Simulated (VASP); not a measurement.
The system is Ca2TiN2.

```
Ca Ti N
1.0
     5.06550    0.00000    0.00000
    -2.53275    4.38685    0.00000
     0.00000    0.00000    4.12647
Ca Ti N
2 1 2
Direct
  0.33333 0.66667 0.50000
  0.66667 0.33333 0.50000
  0.00000 0.00000 0.00000
  0.33333 0.66667 0.00000
  0.66667 0.33333 0.00000
```

The cell was built by a generator and needn't be a form met in nature.

```yaml
Program: VASP 6.6.1
Task: relaxation of cell and atoms
Functional: PBE
Potentials_or_basis: VASP PAW PBE potentials, release 64 (Ca_sv, Ti_sv, N)
Cutoff: 520 eV
k_mesh: 3 × 3 × 4
Occupations: gaussian, width 0.15 eV
Spin: no spin polarisation
```

At the start: pressure 6.1 GPa; volume 18.34 Å³/atom.

Problem. How do energy, volume and symmetry change on relaxing?

Solution. Over 11 steps the energy falls by 257.2 meV/atom and the volume is 15.63 Å³/atom (-14.8 %); space group P6/mmm (No. 191, to 0.05 Å).

Step by step:
```csv
step,energy change (eV),largest force (eV/Å),pressure (GPa),volume (Å³)
1,0.0000,0.0000,6.05,91.70
2,-0.4588,0.0000,-10.17,100.26
3,-0.6901,0.0000,-6.44,97.02
4,-1.0674,0.0000,-5.85,88.96
5,-1.2164,0.0000,-4.48,82.65
6,-1.2253,0.0000,-3.49,80.58
7,-1.2189,0.0000,5.02,74.72
8,-1.2840,0.0000,0.63,77.62
9,-1.2840,0.0000,0.08,77.80
10,-1.2843,0.0000,0.05,77.72
11,-1.2858,0.0000,0.14,78.15
```

Final structure:
```
CELL_PARAMETERS angstrom
4.47088 0.00000 0.00000
-2.23544 3.87190 0.00000
0.00000 0.00000 4.51478
ATOMIC_POSITIONS crystal
Ca 0.33333 0.66667 0.50000
Ca 0.66667 0.33333 0.50000
Ti 0.00000 0.00000 0.00000
N 0.33333 0.66667 0.00000
N 0.66667 0.33333 0.00000
```

Caveat: the k mesh is coarse (spacing up to 0.48 Å⁻¹), so the values aren't converged; the relaxation stopped at a loose force limit of 0.08 eV/Å, so its end isn't a converged minimum.

Time and hardware: the PBE cell relaxation behind this (5 atoms in its input) took 6.1 min on one MPI rank of Intel Xeon Platinum 8488C (Sapphire Rapids). Launch command: `mpirun -np 1 vasp_std > vasp.out`. The host was shared with other jobs.
